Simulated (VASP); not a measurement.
# Au (Gold): which input changes matter

Aim: change the input of a sound run on Au (Gold) piece by piece and see what each change does. All runs use PBEsol. The start is a cell from a database of measured crystal structures.

Main program and level: VASP 6.6.1; PBEsol; plane waves and PAW (Au).

The database entry behind the starting cell differs from later determinations by our own check (about 0.15 % short), so it need not match the best structure at ambient conditions.

### Step 1. Starting point

Symmetry: Fm-3m, No. 225, cubic system. The conventional cell has a = 4.072 Å, b = 4.072 Å, c = 4.072 Å, α = 90.00°, β = 90.00°, γ = 90.00°. Nearest to Au lie 12 Au at 2.88 Å.

Structure file:

```xyz
1
Lattice="0.0000 2.0360 2.0360 2.0360 0.0000 2.0360 2.0360 2.0360 0.0000" Properties=species:S:1:pos:R:3 pbc="T T T"
Au    0.0000    0.0000    0.0000
```

### Step 2. Reference run

A single point gives energy, forces and stress at these settings. PBEsol restores the gradient expansion of exchange and is tuned for the cells of solids.

The input, INCAR:

```
SYSTEM = Au
PREC = Accurate
ENCUT = 400
EDIFF = 1E-06
NELM = 100
ISMEAR = -1
SIGMA = 0.05
LREAL = .FALSE.
ALGO = Normal
GGA = PS
NBANDS = 11
LASPH = .TRUE.
LORBIT = 11
LWAVE = .FALSE.
LCHARG = .FALSE.
KPAR = 2
ISIF = 2
```

The input, POSCAR:

```
Au
1.0
    0.0000000000      2.0360000000      2.0360000000
    2.0360000000      0.0000000000      2.0360000000
    2.0360000000      2.0360000000      0.0000000000
Au
1
Direct
    0.0000000000      0.0000000000      0.0000000000
```

The input, KPOINTS:

```
Automatic mesh
0
Gamma
9 9 9
0 0 0
```

PAW data sets: Au (PBE family, release 64).

Run with:

```bash
$ mpirun -np 2 vasp_std
```

The program printed:

```text
[banner, memory and clock lines left out]
running    2 mpi-ranks, on    1 nodes
 distrk:  each k-point on    1 cores,    2 groups
 distr:  one band on    1 cores,    1 groups

 POSCAR found type information on POSCAR Au
 POSCAR found :  1 types and       1 ions
|                                                                             |
|               ----> ADVICE to this user running VASP <----                  |
|                                                                             |
|     You enforced a specific xc type in the INCAR file but a different       |
|     [... a line on the potential file left out ...]
|     I HOPE YOU KNOW WHAT YOU ARE DOING!                                     |
|                                                                             |

 LDA part: xc-table for (Slater+PW92), standard interpolation
 POSCAR, INCAR and KPOINTS ok, starting setup
 FFT: planning ... GRIDC
 FFT: planning ... GRID_SOFT
 FFT: planning ... GRID
 WAVECAR not read
 entering main loop
       N       E                     dE             d eps       ncg     rms          rms(c)
DAV:   1     0.346102535393E+02    0.34610E+02   -0.48677E+03   890   0.704E+02
DAV:   2    -0.388441760713E+01   -0.38495E+02   -0.36033E+02   857   0.162E+02
DAV:   3    -0.428343114466E+01   -0.39901E+00   -0.39887E+00   875   0.160E+01
DAV:   4    -0.428468563711E+01   -0.12545E-02   -0.12545E-02   860   0.107E+00
DAV:   5    -0.428469437394E+01   -0.87368E-05   -0.87365E-05   866   0.835E-02    0.981E+00
DAV:   6    -0.397375035314E+01    0.31094E+00   -0.89595E-01   803   0.798E+00    0.607E+00
DAV:   7    -0.395116568656E+01    0.22585E-01   -0.73970E-02   875   0.227E+00    0.289E+00
DAV:   8    -0.394815190452E+01    0.30138E-02   -0.13189E-03   821   0.353E-01    0.258E-01
DAV:   9    -0.394814515500E+01    0.67495E-05   -0.20446E-05   863   0.364E-02    0.120E-02
DAV:  10    -0.394814776364E+01   -0.26086E-05   -0.13296E-06   854   0.993E-03    0.867E-04
DAV:  11    -0.394814782449E+01   -0.60845E-07   -0.44393E-08   448   0.177E-03
   1 F= -.39481478E+01 E0= -.39478965E+01  d E =-.502584E-03
```

The job ended after 3.6 s (2 MPI ranks of AMD EPYC 7R43, shared host; peak memory 0.18 GiB).

The logs omit lines about the potential files and the build; timing stands in the text.

OUTCAR, selected parts (step 2):

```text
ion  position               nearest neighbor table
   1  0.000  0.000  0.000-

  LATTYP: Found a face centered cubic cell.
 ALAT       =     4.0720000000

 Subroutine GETGRP returns: Found 48 space group operations
 (whereof 48 operations were pure point group operations)

The static configuration has the point symmetry O_h .

 Found     35 irreducible k-points:

   k-points           NKPTS =     35   k-points in BZ     NKDIM =     35   number of bands    NBANDS=     11

   dimension x,y,z NGX =    20 NGY =   20 NGZ =   20
   dimension x,y,z NGXF=    40 NGYF=   40 NGZF=   40

   ENCUT  =  400.0 eV  29.40 Ry    5.42 a.u.   4.70  4.70  4.70*2*pi/ulx,y,z

   NELECT =      11.0000    total number of electrons

 k-points in reciprocal lattice and weights: Automatic mesh
   0.00000000  0.00000000  0.00000000       0.001
   0.11111111  0.00000000  0.00000000       0.011
   0.22222222  0.00000000  0.00000000       0.011
   0.33333333  0.00000000  0.00000000       0.011
   0.44444444  0.00000000  0.00000000       0.011
   0.11111111  0.11111111  0.00000000       0.008
   0.22222222  0.11111111  0.00000000       0.033
   0.33333333  0.11111111  0.00000000       0.033
   0.44444444  0.11111111  0.00000000       0.033
[...]
-0.33333333  0.44444444  0.11111111       0.033
  -0.33333333  0.44444444  0.22222222       0.033

 average (electrostatic) potential at core
       1 -63.9449

 E-fermi :   9.3900

 k-point     1 :       0.0000    0.0000    0.0000
  band No.  band energies     occupation
    ...
      2       4.7136      2.00000
      3       4.7136      2.00000
      4       4.7136      2.00000
      5       6.2684      2.00000
      6       6.2684      2.00000
      7      23.9276      0.00000
      8      27.9740      0.00000
      9      27.9740      0.00000
     10      27.9740      0.00000
     11      32.8711      0.00000

 k-point     2 :       0.1111    0.0000    0.0000
  band No.  band energies     occupation
    ...
      2       4.5829      2.00000
      3       4.8516      2.00000
      4       4.8516      2.00000
      5       6.2142      2.00000
      6       6.2142      2.00000
      7      24.3661      0.00000
      8      25.7747      0.00000
      9      28.4808      0.00000
     10      28.4808      0.00000
     11      33.3127      0.00000

 k-point     3 :       0.2222    0.0000    0.0000
  band No.  band energies     occupation
    ...
      2       4.4787      2.00000
      3       5.0115      2.00000
      4       5.0115      2.00000
      5       6.3243      2.00000
      6       6.3243      2.00000
      7      21.7028      0.00000
      8      25.1298      0.00000
      9      29.4618      0.00000
     10      29.4618      0.00000
     11      31.1726      0.00000

  Total        0.1176513      0.1176513      0.1176513     -0.0000000     -0.0000000      0.0000000
  in kB       11.1671889     11.1671889     11.1671889     -0.0000000     -0.0000000      0.0000000
  external PRESSURE =      11.1671889 kB  Pullay stress =       0.0000000 kB

  energy-cutoff  :      400.00
  volume of cell :       16.88
      direct lattice vectors                 reciprocal lattice vectors
     0.000000000  2.036000000  2.036000000    -0.245579568  0.245579568  0.245579568
     2.036000000  0.000000000  2.036000000     0.245579568 -0.245579568  0.245579568
     2.036000000  2.036000000  0.000000000     0.245579568  0.245579568 -0.245579568

 POSITION                                       TOTAL-FORCE (eV/Angst)
 -----------------------------------------------------------------------------------
      0.00000      0.00000      0.00000         0.000000      0.000000      0.000000
 -----------------------------------------------------------------------------------
    total drift:                               -0.000000     -0.000000     -0.000000

  FREE ENERGIE OF THE ION-ELECTRON SYSTEM (eV)
  ---------------------------------------------------
  free  energy   TOTEN  =        -3.9481478245 eV

  energy  without entropy=       -3.9476452402  energy(sigma->0) =       -3.94789653

 total charge
# of ion       s       p       d       tot
------------------------------------------
    1        0.539   0.365   8.753   9.657

[... 3 further parts left out ...]
```

This run has no spin polarisation. Its electron count is odd, so without a moment it is a metal by construction. The k-mesh is coarse for a metal. The PAW data sets were made with PBE, which is usual practice but a small mismatch for other functionals.

Numbers from this step:

```
SCF cycles              : 11
electrons               : 11
bands                   : 11
irreducible k-points    : 35
symmetry operations     : 48
free energy (TOTEN)     : -3.948 eV
energy at zero smearing : -3.948 eV
Fermi energy            : 9.39 eV
pressure                : 1.117 GPa
metallic                : yes
```

The pressure is 1.12 GPa and the largest force 0.000 eV/Å, so the cell is not at a minimum at these settings.

### Step 3. A single point (PBEsol), changed input

A single point gives energy, forces and stress at these settings. Some settings are moved from the usual, to see what they do.

Edit INCAR of step 2 so:

```diff
@@ -2,3 +2,3 @@
 PREC = Accurate
-ENCUT = 400
+ENCUT = 700
 EDIFF = 1E-06
@@ -17 +17,2 @@
 ISIF = 2
+NELMDL = 0
```

POSCAR is that of step 2.

KPOINTS is that of step 2.

Run with:

```bash
$ mpirun -np 2 vasp_std
```

The program printed:

```text
[banner, memory and clock lines left out]
running    2 mpi-ranks, on    1 nodes
 distrk:  each k-point on    1 cores,    2 groups
 distr:  one band on    1 cores,    1 groups

 POSCAR found type information on POSCAR Au
 POSCAR found :  1 types and       1 ions
 [... a notice as in an earlier step ...]

 LDA part: xc-table for (Slater+PW92), standard interpolation
 POSCAR, INCAR and KPOINTS ok, starting setup
 FFT: planning ... GRIDC
 FFT: planning ... GRID_SOFT
 FFT: planning ... GRID
 WAVECAR not read
 WARNING: random wavefunctions but no delay for mixing, default for NELMDL
 entering main loop
       N       E                     dE             d eps       ncg     rms          rms(c)
DAV:   1     0.596810077787E+02    0.59681E+02   -0.68278E+03   770   0.115E+03
DAV:   2    -0.345183305134E+01   -0.63133E+02   -0.59851E+02   863   0.223E+02
DAV:   3    -0.428234485389E+01   -0.83051E+00   -0.82983E+00   875   0.256E+01
DAV:   4    -0.428481475123E+01   -0.24699E-02   -0.24698E-02   857   0.158E+00
DAV:   5    -0.428483203176E+01   -0.17281E-04   -0.17279E-04   881   0.132E-01    0.982E+00
DAV:   6    -0.397373831515E+01    0.31109E+00   -0.89568E-01   812   0.801E+00    0.607E+00
DAV:   7    -0.395110939290E+01    0.22629E-01   -0.74233E-02   872   0.227E+00    0.289E+00
DAV:   8    -0.394809694991E+01    0.30124E-02   -0.13876E-03   827   0.373E-01    0.260E-01
DAV:   9    -0.394808791782E+01    0.90321E-05   -0.19730E-05   881   0.367E-02    0.134E-02
DAV:  10    -0.394809041831E+01   -0.25005E-05   -0.14185E-06   848   0.108E-02    0.980E-04
DAV:  11    -0.394809044564E+01   -0.27324E-07   -0.42487E-08   442   0.176E-03
   1 F= -.39480904E+01 E0= -.39478393E+01  d E =-.502377E-03
```

It took 7.2 s on 2 MPI ranks; peak memory 0.27 GiB; 14 s of CPU time.

Parts of OUTCAR (step 3):

```text
The static configuration has the point symmetry O_h .

 Found     35 irreducible k-points:

   dimension x,y,z NGX =    28 NGY =   28 NGZ =   28
   dimension x,y,z NGXF=    56 NGYF=   56 NGZF=   56

   ENCUT  =  700.0 eV  51.45 Ry    7.17 a.u.   6.21  6.21  6.21*2*pi/ulx,y,z

   NELECT =      11.0000    total number of electrons

 E-fermi :   9.3901

 k-point     1 :       0.0000    0.0000    0.0000
  band No.  band energies     occupation
    ...
      2       4.7130      2.00000
      3       4.7130      2.00000
      4       4.7130      2.00000
      5       6.2679      2.00000
      6       6.2679      2.00000
      7      23.9272      0.00000
      8      27.9737      0.00000
      9      27.9737      0.00000
     10      27.9737      0.00000
     11      32.8707      0.00000

 k-point     2 :       0.1111    0.0000    0.0000
  band No.  band energies     occupation
    ...
      2       4.5823      2.00000
      3       4.8509      2.00000
      4       4.8509      2.00000
      5       6.2137      2.00000
      6       6.2137      2.00000
      7      24.3654      0.00000
      8      25.7744      0.00000
      9      28.4805      0.00000
     10      28.4805      0.00000
     11      33.3126      0.00000

  Total        0.1240353      0.1240353      0.1240353      0.0000000      0.0000000     -0.0000000
  in kB       11.7731505     11.7731505     11.7731505      0.0000000      0.0000000     -0.0000000
  external PRESSURE =      11.7731505 kB  Pullay stress =       0.0000000 kB

  energy-cutoff  :      700.00
  volume of cell :       16.88
      direct lattice vectors                 reciprocal lattice vectors
     0.000000000  2.036000000  2.036000000    -0.245579568  0.245579568  0.245579568
     2.036000000  0.000000000  2.036000000     0.245579568 -0.245579568  0.245579568
     2.036000000  2.036000000  0.000000000     0.245579568  0.245579568 -0.245579568

 POSITION                                       TOTAL-FORCE (eV/Angst)
 -----------------------------------------------------------------------------------
      0.00000      0.00000      0.00000         0.000000     -0.000000     -0.000000
 -----------------------------------------------------------------------------------
    total drift:                               -0.000000      0.000000      0.000000

  FREE ENERGIE OF THE ION-ELECTRON SYSTEM (eV)
  ---------------------------------------------------
  free  energy   TOTEN  =        -3.9480904456 eV

  energy  without entropy=       -3.9475880689  energy(sigma->0) =       -3.94783926

 total charge
# of ion       s       p       d       tot
------------------------------------------
    1        0.539   0.365   8.754   9.658

[... 5 parts as in an earlier step ...]

[... 5 further parts left out ...]
```

The log speaks of NELMDL: with random orbitals VASP wants a delay before mixing. NELMDL acts on the way to self-consistency or on speed; a fully converged result doesn't depend on them, though slow mixing can meet EDIFF with the stress still off.

Numbers from this step:

* Fermi energy: 9.390 eV
* pressure: 1.177 GPa

Against the reference run the energy at zero smearing moves by +0.06 meV an atom and the pressure by +0.06 GPa.

### Step 4. Total energy, forces and stress (PBEsol), changed input

This run is made with a changed input; what comes of it follows.

Edit INCAR of step 3 so:

```diff
@@ -2,3 +2,3 @@
 PREC = Accurate
-ENCUT = 700
+ENCUT = 400
 EDIFF = 1E-06
@@ -17,2 +17,2 @@
 ISIF = 2
-NELMDL = 0
+ICHARG = 12
```

POSCAR is that of step 3.

KPOINTS is that of step 3.

Run with:

```bash
$ mpirun -np 2 vasp_std
```

The program printed:

```text
[banner, memory and clock lines left out]
running    2 mpi-ranks, on    1 nodes
 distrk:  each k-point on    1 cores,    2 groups
 distr:  one band on    1 cores,    1 groups

 POSCAR found type information on POSCAR Au
 POSCAR found :  1 types and       1 ions
 [... a notice as in an earlier step ...]

 LDA part: xc-table for (Slater+PW92), standard interpolation
 WARNING: stress and forces are not correct
 POSCAR, INCAR and KPOINTS ok, starting setup
 FFT: planning ... GRIDC
 FFT: planning ... GRID_SOFT
 FFT: planning ... GRID
 WAVECAR not read
 entering main loop
       N       E                     dE             d eps       ncg     rms          rms(c)
[... 4 cycles as in an earlier step ...]
DAV:   5    -0.428469437394E+01   -0.87368E-05   -0.87365E-05   866   0.835E-02
DAV:   6    -0.428469444416E+01   -0.70228E-07   -0.70626E-07   845   0.792E-03
   1 F= -.42846944E+01 E0= -.42836514E+01  d E =-.208604E-02
```

Run time: 2.2 s. Hardware: 2 MPI ranks; peak memory 0.16 GiB; 3.4 s of CPU time.

OUTCAR, selected parts (step 4):

```text
The static configuration has the point symmetry O_h .

 Found     35 irreducible k-points:

   NELECT =      11.0000    total number of electrons

 E-fermi :   9.7744

 k-point     1 :       0.0000    0.0000    0.0000
  band No.  band energies     occupation
    ...
      2       5.5611      2.00000
      3       5.5611      2.00000
      4       5.5611      2.00000
      5       7.2142      2.00000
      6       7.2142      2.00000
      7      23.8941      0.00000
      8      27.9557      0.00000
      9      27.9557      0.00000
     10      27.9557      0.00000
     11      32.6480      0.00000

 k-point     2 :       0.1111    0.0000    0.0000
  band No.  band energies     occupation
    ...
      2       5.4049      2.00000
      3       5.7055      2.00000
      4       5.7055      2.00000
      5       7.1511      2.00000
      6       7.1511      2.00000
      7      24.3919      0.00000
      8      25.7542      0.00000
      9      28.4970      0.00000
     10      28.4970      0.00000
     11      33.3840      0.00000

  Total      -11.7861861    -11.7861861    -11.7861861     -0.0000000      0.0000000     -0.0000000
  in kB    -1118.7178296  -1118.7178296  -1118.7178296     -0.0000000      0.0000000     -0.0000000
  external PRESSURE =   -1118.7178296 kB  Pullay stress =       0.0000000 kB

 POSITION                                       TOTAL-FORCE (eV/Angst)
 -----------------------------------------------------------------------------------
      0.00000      0.00000      0.00000         0.000000      0.000000     -0.000000
 -----------------------------------------------------------------------------------
    total drift:                               -0.000000     -0.000000     -0.000000

  FREE ENERGIE OF THE ION-ELECTRON SYSTEM (eV)
  ---------------------------------------------------
  free  energy   TOTEN  =        -4.2846944442 eV

  energy  without entropy=       -4.2826084054  energy(sigma->0) =       -4.28365142

 total charge
# of ion       s       p       d       tot
------------------------------------------
    1        0.561   0.410   8.612   9.582

[... 8 parts as in an earlier step ...]

[... 5 further parts left out ...]
```

The run converged, but on settings that are not sound, so its numbers are not to be trusted.

Against the sound run on this cell (reference run) the energy at zero smearing moves by -335.8 meV an atom and the pressure by -1.12 GPa.

Settings moved from the usual: ICHARG = 12.

ICHARG = 12 holds the density at that of overlapping atoms, so the orbitals converge and the density never does.

[end of part 1 of 3]

[Lines on the potential files, build, host, timing and source positions are cut from VASP's logs without a mark.]

[Logs are printed without paths, hosts, clocks, repeated set-up lines and the standing remarks that a program may print on its own settings, such as how far it seeks lower states.]

[Hosts, paths, dates, database ids (printed as entryN), source tags and the programs' standing remarks are cut or masked in the printed files.]

[A measured line is paired with the nearest computed mode of its activity, which favours agreement.]

[In band tables of VASP the shares of atoms and orbitals are scaled to a sum of 1 inside the atoms' spheres.]
